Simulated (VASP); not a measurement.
Wanted: the native input for a VASP 6.6.1 run.

- Task: relaxation of cell and atoms
- Functional: RPBE
- Potentials or basis: VASP PAW PBE potentials, release 64 (In_d, Ag, I)
- Cutoff: 600 eV
- k mesh: 7 × 7 × 5
- Occupations: gaussian, width 0.05 eV
- Spin: no spin polarisation
- Further INCAR settings: ALGO = Normal; EDIFF = 1e-07; IBRION = 2; EDIFFG = -0.005; NSW = 40; ISIF = 3

The structure of InAgI2 lies in POSCAR:

```
InAgI2
1.0
    4.7857790600      0.0000000000      0.0000000000
   -2.3928895300      4.1446062500      0.0000000000
    0.0000000000      0.0000000000      6.0701766900
In Ag I
1 1 2
Direct
    0.0000000000      0.0000000000      0.0000000000
    0.0000000000      0.0000000000      0.5000000000
    0.3333333300      0.6666666700      0.2703000000
    0.6666666700      0.3333333300      0.7297000000
```

The cell was built by a generator and needn't be a form met in nature.

These files were run (other wordings do the same):

INCAR

```
SYSTEM = InAgI2
ALGO = Normal
EDIFF = 1E-7
EDIFFG = -0.005
ENCUT = 600
GGA = RP
IBRION = 2
ISIF = 3
ISMEAR = 0
LASPH = .TRUE.
LCHARG = .FALSE.
LREAL = .FALSE.
LWAVE = .FALSE.
NELM = 100
NSW = 40
PREC = Accurate
SIGMA = 0.05
```

KPOINTS

```
k-points
0
G
  7 7 5
  0 0 0
```

Potentials or basis: VASP PAW PBE potentials, release 64 (In_d, Ag, I).

Run with:

```bash
$ cat potpaw_PBE.64/In_d/POTCAR potpaw_PBE.64/Ag/POTCAR potpaw_PBE.64/I/POTCAR > POTCAR
$ mpirun -np 1 vasp_std > vasp.out
```

It gave:

| Property | Result |
| --- | --- |
| Relaxed volume | 38.53 Å³/atom |
| Relaxed cell | a = 4.708 Å, b = 4.708 Å, c = 8.028 Å, α = 90.00°, β = 90.00°, γ = 120.00° |
| Space group after relaxing (to 0.05 Å) | P-3m1 (No. 164) |
| Energy gained by relaxing | 255.8 meV/atom |
| Ionic steps | 15 |
| Pressure after relaxing | 0.0 GPa |
| Band gap on the k mesh | 1.63 eV, indirect (least direct gap 1.84 eV) |

Caveat: the volume moved by over 15 % at a fixed basis, so the end points are rough; the PAW data sets were made with another functional, which shifts forces and pressure a little; spin-orbit coupling is left out, which moves the levels of the heavy elements; an odd mesh through Γ misses points on the zone boundary, where band edges often lie.

Wall time 21 min on 1 thread of AMD EPYC 7R13 Processor (Zen 3), on a shared host, peak memory 0.33 GiB.
